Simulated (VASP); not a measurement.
# MnTlF3 (Pm-3m) in VASP: single point with PBEsol

Aim: the single point of MnTlF3 with PBEsol.

Everything below comes from runs of VASP 6.6.1. Logs are shortened: lines on timing, memory, paths and dates and some standing lists are left out, and cuts for length are marked.

## 1. The cell of the first run

Symmetry: Pm-3m, No. 221, cubic system. The conventional cell has a = 4.385 Å, b = 4.385 Å, c = 4.385 Å, α = 90.00°, β = 90.00°, γ = 90.00°. Mn (site symmetry m-3m) has 6 F at 2.19 Å within 2.9 Å. Within 2.9 Å of F (site symmetry 4/mmm) lie 2 Mn at 2.19 Å. Tl (site symmetry m-3m) has 12 F at 3.10 Å and 8 Mn at 3.80 Å within 4.1 Å.

## 2. Single point, PBEsol, collinear spin, ferromagnetic start

Input file POSCAR:

```
MnTlF3
1.0
    4.3852666900      0.0000000000      0.0000000000
    0.0000000000      4.3852666900      0.0000000000
    0.0000000000      0.0000000000      4.3852666900
Mn F Tl
1 3 1
Direct
    0.0000000000      0.0000000000      0.0000000000
    0.5000000000      0.0000000000      0.0000000000
    0.0000000000      0.5000000000      0.0000000000
    0.0000000000      0.0000000000      0.5000000000
    0.5000000000      0.5000000000      0.5000000000
```

Input file INCAR.step1:

```
SYSTEM = MnTlF3
  PREC = Accurate
  ENCUT = 520
  EDIFF = 1E-6
  ISMEAR = -1
  SIGMA = 0.0119
  LREAL = .False.
  LASPH = .True.
  NELM = 150
  ALGO = Normal
  ISIF = 2
  LWAVE = .False.
  LCHARG = .True.
  ISPIN = 2
  MAGMOM = 5 0 0 0 0
  LMAXMIX = 4
  GGA = PS
  NBANDS = 36
```

Input file KPOINTS.step1:

```
regular mesh
0
Gamma
  6 6 6
  0 0 0
```

Input file INCAR.step2:

```
SYSTEM = MnTlF3
  PREC = Accurate
  ENCUT = 520
  EDIFF = 1E-6
  ISMEAR = -5
  SIGMA = 0.0119
  LREAL = .False.
  LASPH = .True.
  NELM = 150
  ALGO = Normal
  ISIF = 2
  LWAVE = .False.
  LCHARG = .False.
  ISPIN = 2
  MAGMOM = 5 0 0 0 0
  LORBIT = 10
  LMAXMIX = 4
  GGA = PS
  NBANDS = 36
  NEDOS = 1001
  ICHARG = 11
```

Input file KPOINTS.step2:

```
regular mesh
0
Gamma
  9 9 9
  0 0 0
```

Potentials or basis: VASP PAW PBE potentials, release 64 (Mn_pv, F, Tl_d).

The run is started by

```console
$ cat potpaw_PBE.64/Mn_pv/POTCAR potpaw_PBE.64/F/POTCAR potpaw_PBE.64/Tl_d/POTCAR > POTCAR
$ cp INCAR.step1 INCAR
$ cp KPOINTS.step1 KPOINTS
$ mpirun -np 1 vasp_std > vasp.out
$ cp INCAR.step2 INCAR
$ cp KPOINTS.step2 KPOINTS
$ mpirun -np 1 vasp_std > vasp.out
```

OUTCAR:

```text
SYSTEM = MnTlF3
   PREC = Accurate
   ENCUT = 520
   EDIFF = 1E-6
   ISMEAR = -5
   LREAL = .False.
   LASPH = .True.
   NELM = 150
   ISIF = 2
   ISPIN = 2
   LORBIT = 10
   GGA = PS
   ICHARG = 11

 ion  position               nearest neighbor table
   1  0.000  0.000  0.000-   2 2.19   3 2.19   4 2.19   4 2.19   3 2.19   2 2.19
   2  0.500  0.000  0.000-   1 2.19   1 2.19
   3  0.000  0.500  0.000-   1 2.19   1 2.19
   4  0.000  0.000  0.500-   1 2.19   1 2.19
   5  0.500  0.500  0.500-

  LATTYP: Found a simple cubic cell.
 ALAT       =     4.3852666900

  Lattice vectors:

 A1 = (   4.3852666900,   0.0000000000,   0.0000000000)
 A2 = (   0.0000000000,   4.3852666900,   0.0000000000)
 A3 = (   0.0000000000,   0.0000000000,   4.3852666900)

Analysis of symmetry for initial positions (statically):
=====================================================================
 Subroutine PRICEL returns:
 Original cell was already a primitive cell.

 Routine SETGRP: Setting up the symmetry group for a
 simple cubic supercell.

 Subroutine GETGRP returns: Found 48 space group operations
 (whereof 48 operations were pure point group operations)
 out of a pool of 48 trial point group operations.

The static configuration has the point symmetry O_h .

Analysis of symmetry for dynamics (positions and initial velocities):
=====================================================================
 Subroutine PRICEL returns:
 Original cell was already a primitive cell.

 Routine SETGRP: Setting up the symmetry group for a
 simple cubic supercell.

 Subroutine GETGRP returns: Found 48 space group operations
 (whereof 48 operations were pure point group operations)
 out of a pool of 48 trial point group operations.

The dynamic configuration has the point symmetry O_h .

Analysis of structural, dynamic, and magnetic symmetry:
=====================================================================
 Subroutine PRICEL returns:
 Original cell was already a primitive cell.

 Routine SETGRP: Setting up the symmetry group for a
 simple cubic supercell.

 Subroutine GETGRP returns: Found 48 space group operations
 (whereof 48 operations were pure point group operations)
 out of a pool of 48 trial point group operations.

The overall configuration has the point symmetry O_h .

 Subroutine INISYM returns: Found 48 space group operations
 (whereof 48 operations are pure point group operations),
 and found     1 'primitive' translations

----------------------------------------------------------------------------------------

                                     Primitive cell

  volume of cell :      84.3312

  direct lattice vectors                    reciprocal lattice vectors
     4.385266690  0.000000000  0.000000000     0.228036302  0.000000000  0.000000000
     0.000000000  4.385266690  0.000000000     0.000000000  0.228036302  0.000000000
     0.000000000  0.000000000  4.385266690     0.000000000  0.000000000  0.228036302

  length of vectors
     4.385266690  4.385266690  4.385266690     0.228036302  0.228036302  0.228036302

  position of ions in fractional coordinates (direct lattice)
     0.000000000  0.000000000  0.000000000
     0.500000000  0.000000000  0.000000000
     0.000000000  0.500000000  0.000000000
     0.000000000  0.000000000  0.500000000
     0.500000000  0.500000000  0.500000000

  ion indices of the primitive-cell ions
   primitive index   ion index
                 1           1
                 2           2
                 3           3
                 4           4
                 5           5

----------------------------------------------------------------------------------------

 KPOINTS: regular mesh

Automatic generation of k-mesh.
 Grid dimensions read from file:
 generate k-points for:    9    9    9

 Generating k-lattice:

  Cartesian coordinates                     Fractional coordinates (reciprocal lattice)
     0.025337367  0.000000000  0.000000000     0.111111111  0.000000000  0.000000000
     0.000000000  0.025337367  0.000000000     0.000000000  0.111111111  0.000000000
     0.000000000  0.000000000  0.025337367     0.000000000  0.000000000  0.111111111

  Length of vectors
     0.025337367  0.025337367  0.025337367

  Shift w.r.t. Gamma in fractional coordinates (k-lattice)
     0.000000000  0.000000000  0.000000000

 TETIRR: Found    353 inequivalent tetrahedra from     4374

 Subroutine IBZKPT returns following result:
 ===========================================

 Found     35 irreducible k-points:

 Following reciprocal coordinates:
            Coordinates               Weight
  0.000000  0.000000  0.000000      1.000000
  0.111111  0.000000  0.000000      6.000000
  0.222222  0.000000  0.000000      6.000000
  0.333333  0.000000  0.000000      6.000000
  0.444444  0.000000  0.000000      6.000000
  0.111111  0.111111  0.000000     12.000000
[... 16 lines left out ...]
  0.333333  0.333333  0.111111     24.000000
  0.444444  0.333333  0.111111     48.000000
 [... further k-points ...]
   k-points           NKPTS =     35   k-points in BZ     NKDIM =     35   number of bands    NBANDS=     36
   number of dos      NEDOS =   1001   number of ions     NIONS =      5
   total plane-waves  NPLWV =  46656
   dimension x,y,z NGX =    36 NGY =   36 NGZ =   36
   dimension x,y,z NGXF=    72 NGYF=   72 NGZF=   72
   ions per type =               1   3   1
   NGX,Y,Z   is equivalent  to a cutoff of  13.65, 13.65, 13.65 a.u.
   NGXF,Y,Z  is equivalent  to a cutoff of  27.30, 27.30, 27.30 a.u.
 SYSTEM =  MnTlF3
   PREC   = accura    normal or accurate (medium, high low for compatibility)
   ISTART =      0    job   : 0-new  1-cont  2-samecut
   ICHARG =     11    charge: 1-file 2-atom 10-const
   ISPIN  =      2    spin polarized calculation?
   LNONCOLLINEAR =      F non collinear calculations
   LSORBIT =      F    spin-orbit coupling
   LASPH  =      T    aspherical Exc in radial PAW
   ENCUT  =  520.0 eV  38.22 Ry    6.18 a.u.   8.15  8.15  8.15*2*pi/ulx,y,z
   NELM   =    150;   NELMIN=  2; NELMDL=  0     # of ELM steps
   EDIFF  = 0.1E-05   stopping-criterion for ELM
   LREAL  =      F    real-space projection
   EDIFFG = 0.1E-04   stopping-criterion for IOM
   NSW    =      0    number of steps for IOM
   IBRION =     -1    ionic relax: 0-MD 1-quasi-New 2-CG
   NFREE  =      0    steps in history (QN), initial steepest desc. (CG)
   ISIF   =      2    stress and relaxation
   ISYM   =      2    0-nonsym 1-usesym 2-fastsym
   POTIM  = 0.5000    time-step for ionic-motion
   TEBEG  =    0.0;   TEEND  =   0.0 temperature during run
   PSTRESS=    0.0 pullay stress
   NELECT =      47.0000    total number of electrons
   NUPDOWN=      -1.0000    fix difference up-down
   EMIN   =  10.00;   EMAX   =-10.00  energy-range for DOS
   EFERMI =   0.00;   METHOD = LEGACY
   ISMEAR =    -5;   SIGMA  =   0.01  broadening in eV -4-tet -1-fermi 0-gaus
   EFERMI_NEDOS =   21; number of points for ismear=-14 and -15
   IALGO  =     38    algorithm
   IMIX   =      4    mixing-type and parameters
     AMIX     =   0.40;   BMIX     =  1.00
     AMIX_MAG =   1.60;   BMIX_MAG =  1.00
  volume/ion in A,a.u.               =      16.87       113.82
  Fermi-wavevector in a.u.,A,eV,Ry     =   1.347239  2.545913 24.695309  1.815054
  Thomas-Fermi vector in A             =   2.475006
   LORBIT       =     10    0 simple, 1 ext, 2 COOP (PROOUT), +10 PAW based schemes
   GGA     = PS    functional components
   LHFCALC =     F    Hartree Fock is set to
   AEXX    =    0.0000 exact exchange contribution
   IVDW    =     0    specifies the selected vdW correction
   LEPSILON=     F    determine dielectric tensor
   LRPA    =     F    only Hartree local field effects (RPA)
 spin polarized calculation
 Fermi weights with tetrahedron method with Bloechl corrections
  energy-cutoff  :      520.00
  volume of cell :       84.33
 maximum number of plane-waves:      2301
 NGX is ok and might be reduce to    36

 number of electron      46.9999939 magnetization       5.0000124

 Free energy of the ion-electron system (eV)
  ---------------------------------------------------
  ext. energy  EPLUGINS =         0.00000000
  ---------------------------------------------------
  free energy    TOTEN  =       -28.28176876 eV

  energy without entropy =      -28.28176876  energy(sigma->0) =      -28.28176876

 E-fermi :   3.0577     XC(G=0):  -9.7393

 val. band max:        3.0214017472   @ k =   0.4444   0.4444   0.0000
 cond. band min:       4.5496073093   @ k =   0.4444   0.0000   0.0000
 fundamental gap:      1.5282055622
 Fermi energy:         3.0577284983

 spin component 1

 k-point     1 :       0.0000    0.0000    0.0000
  band No.  band energies     occupation
      1     -46.7674      1.00000
      2     -46.7674      1.00000
      3     -46.7674      1.00000
      4     -20.1083      1.00000
      5     -19.7648      1.00000
      6     -19.7648      1.00000
[... 901 lines left out ...]
     34      14.4717      0.00000
     35      15.8238      0.00000

 [... further k-points ...]

 spin component 2

 k-point     1 :       0.0000    0.0000    0.0000
  band No.  band energies     occupation
      1     -41.8564      1.00000
      2     -41.8564      1.00000
      3     -41.8564      1.00000
      4     -19.9755      1.00000
      5     -19.6408      1.00000
      6     -19.6408      1.00000
[... 901 lines left out ...]
     34      14.7545      0.00000
     35      16.3318      0.00000

 [... further k-points ...]

 [bands above 35 left out]

------------------------ aborting loop because EDIFF is reached ----------------------------------------

  FORCE on cell =-STRESS in cart. coord.  units (eV):
  Direction    XX          YY          ZZ          XY          YZ          ZX
  --------------------------------------------------------------------------------------
  -------------------------------------------------------------------------------------
  Total       -3.4885840     -3.4885840     -3.4885840      0.0000000      0.0000000      0.0000000
  in kB      -66.2783578    -66.2783578    -66.2783578      0.0000000      0.0000000      0.0000000
  external PRESSURE =     -66.2783578 kB  Pullay stress =       0.0000000 kB

 VOLUME and BASIS-vectors are now :
 -----------------------------------------------------------------------------
  energy-cutoff  :      520.00
  volume of cell :       84.33
      direct lattice vectors                 reciprocal lattice vectors
     4.385266690  0.000000000  0.000000000     0.228036302  0.000000000  0.000000000
     0.000000000  4.385266690  0.000000000     0.000000000  0.228036302  0.000000000
     0.000000000  0.000000000  4.385266690     0.000000000  0.000000000  0.228036302

 POSITION                                       TOTAL-FORCE (eV/Angst)
 -----------------------------------------------------------------------------------
      0.00000      0.00000      0.00000         0.000000      0.000000      0.000000
      2.19263      0.00000      0.00000         0.000000      0.000000      0.000000
      0.00000      2.19263      0.00000         0.000000      0.000000      0.000000
      0.00000      0.00000      2.19263         0.000000      0.000000      0.000000
      2.19263      2.19263      2.19263         0.000000      0.000000      0.000000
 -----------------------------------------------------------------------------------
    total drift:                                0.000000      0.000000     -0.000000

  FREE ENERGIE OF THE ION-ELECTRON SYSTEM (eV)
  ---------------------------------------------------
  free  energy   TOTEN  =       -28.2817687571 eV

  energy  without entropy=      -28.2817687571  energy(sigma->0) =      -28.28176876

 total charge

# of ion       s       p       d       tot
------------------------------------------
    1        0.154   6.123   4.902  11.179
    2        1.734   4.309   0.000   6.043
    3        1.734   4.309   0.000   6.043
    4        1.734   4.309   0.000   6.043
    5        1.314   0.070   9.673  11.057
--------------------------------------------------
tot          6.669  19.122  14.575  40.365

 magnetization (x)

# of ion       s       p       d       tot
------------------------------------------
    1        0.027   0.021   4.533   4.581
    2        0.005   0.050   0.000   0.055
    3        0.005   0.050   0.000   0.055
    4        0.005   0.050   0.000   0.055
    5       -0.001   0.001   0.000  -0.000
--------------------------------------------------
tot          0.042   0.171   4.533   4.746
```

Wall time 6 min (1 thread of Intel Xeon 8259CL, shared host); peak memory 0.34 GiB.

What came out:

```
Net moment                                            : 5.00 μB per cell
Site moments                                          : Mn +4.58; F +0.06; Tl -0.00 μB
Valence electrons inside the program's atomic spheres : Mn 11.18; F 6.04; Tl 11.06
```

Caveat: the PAW data sets were made with another functional, which shifts forces and pressure a little; spin-orbit coupling is left out, which moves the levels of the heavy elements; a cell with one magnetic atom can't hold antiferromagnetic order, which such compounds often take.
